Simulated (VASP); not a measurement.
# MnPd (space group Pm-3m): computed properties

Calculation: LDA (Ceperley-Alder, Perdew-Zunger), VASP's LDA PAW potentials (set 64) (plane waves; VASP). The state is non-magnetic, whereas real MnPd is antiferromagnetic, so the volume and elastic constants below aren't those of the real compound.

| Item | Result |
|---|---|
| space group | Pm-3m (221) |
| cell | a = b = c = 2.9165 Å, α = β = γ = 90.00° |
| volume per atom | 12.40 Å³/atom |
| band gap (over mesh and band path) | none (metal, semimetal or under 0.01 eV) |
| band gap with spin-orbit coupling | none (metallic) |
| density | 10.80 g/cm³ |
| optical Γ-point spectrum | 196 (×3) cm⁻¹ |
| C11 | 141 GPa |
| C12 | 318 GPa |
| C44 | 148 GPa |

```cif
data_MnPd
_chemical_formula_sum 'Mn1 Pd1'
_space_group_name_H-M_alt 'P 1'
_space_group_IT_number 1
_cell_length_a 2.91654
_cell_length_b 2.91654
_cell_length_c 2.91654
_cell_angle_alpha 90.000
_cell_angle_beta 90.000
_cell_angle_gamma 90.000
loop_
_space_group_symop_operation_xyz
  'x, y, z'
loop_
_atom_site_label
_atom_site_type_symbol
_atom_site_fract_x
_atom_site_fract_y
_atom_site_fract_z
_atom_site_occupancy
Mn1 Mn 0.00000 0.00000 0.00000 1
Pd1 Pd 0.50000 0.50000 0.50000 1
```

Finite-difference elastic constants of metals are sensitive to mesh and smearing; shear constants can be off by tens of GPa. Here C11 lies far below C12, so the non-magnetic cubic cell is mechanically unstable against tetragonal strain.

The structure comes from a computed database's MnPd entry (Pm-3m); how it stands against other phases isn't given here. It was relaxed first, which changed the volume by -18 %. Symmetry was kept, so distortions that lower it aren't found.
